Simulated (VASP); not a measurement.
A convergence study with VASP on MnNi3 (space group Pm-3m): one setting is varied, all else stays as given below, so the limit is that of these other settings.

```xyz
4
Lattice="3.5435 0.0000 0.0000 0.0000 3.5435 0.0000 0.0000 0.0000 3.5435" Properties=species:S:1:pos:R:3 pbc="T T T"
Mn     0.0000     0.0000     0.0000
Ni     0.0000     1.7717     1.7717
Ni     1.7717     0.0000     1.7717
Ni     1.7717     1.7717     0.0000
```

The numbers are results of PBEsol GGA, VASP's PBE PAW potentials (set 64) (plane waves; VASP 6.6.1), not measurements. The tightest run used: 550 eV cut-off, 8×8×8 Γ-centred mesh, first-order Methfessel-Paxton smearing of 0.10 eV, potentials Mn_pv Ni.

Other spin orders were not tried in this run. The moment is the total for the four-atom cell.

```json
[
 {"setting": "NBANDS = 24", "E (eV/atom)": "-7.0979", "moment (μB)": "4.533", "bands": "24"},
 {"setting": "NBANDS = 26", "E (eV/atom)": "-7.1037", "moment (μB)": "4.840", "bands": "26"},
 {"setting": "NBANDS = 30", "E (eV/atom)": "-7.1037", "moment (μB)": "4.843", "bands": "30"}
]
```

These are the cheaper rows. Estimate the results at NBANDS = 150, and how far the last row shown lies from them.

```tsv
quantity	tightest run	last row shown is off by
E (eV/atom)	-7.1037	0.0000
moment (μB)	4.843	0.000
```

VASP warned of too few bands at NBANDS = 24; NBANDS = 26.

The structure comes from a computed database's MnNi3 entry (Pm-3m); how it stands against other phases isn't given here. The cell was not relaxed at this level. The warning at NBANDS = 24 and 26 means that the highest band is occupied, so more bands are needed than in those two runs.
